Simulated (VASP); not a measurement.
A 63-atom supercell of SiC (zinc blende) holds Si vacancy in charge state -2. It is relaxed twice: without spin polarisation (0 μB, with levels partly filled through the smearing, so not a true open-shell singlet), and spin-polarised with the total moment held at 2 μB. Calculation: PBE GGA, VASP's PBE PAW potentials (set 64) (plane waves; VASP). Numerical set-up: PREC = Normal, LREAL = Auto, ISYM = 0, NELECT = 254.0, EDIFF = 1E-5, 400 eV cut-off, 1×1×1 Γ-centred mesh, Gaussian smearing of 0.050 eV, potentials Si C.

The cell is charged, with a uniform compensating background. The supercell is sampled at Γ alone, which is coarse: total energies, pressure and levels can be off, energies of defects by several tenths of an eV.

Question: Which spin state lies lower, and by how much?

Answer: The state with 2 μB lies lower, by 0.39 eV.

The cell is a supercell with a defect, built from SiC (zinc blende).
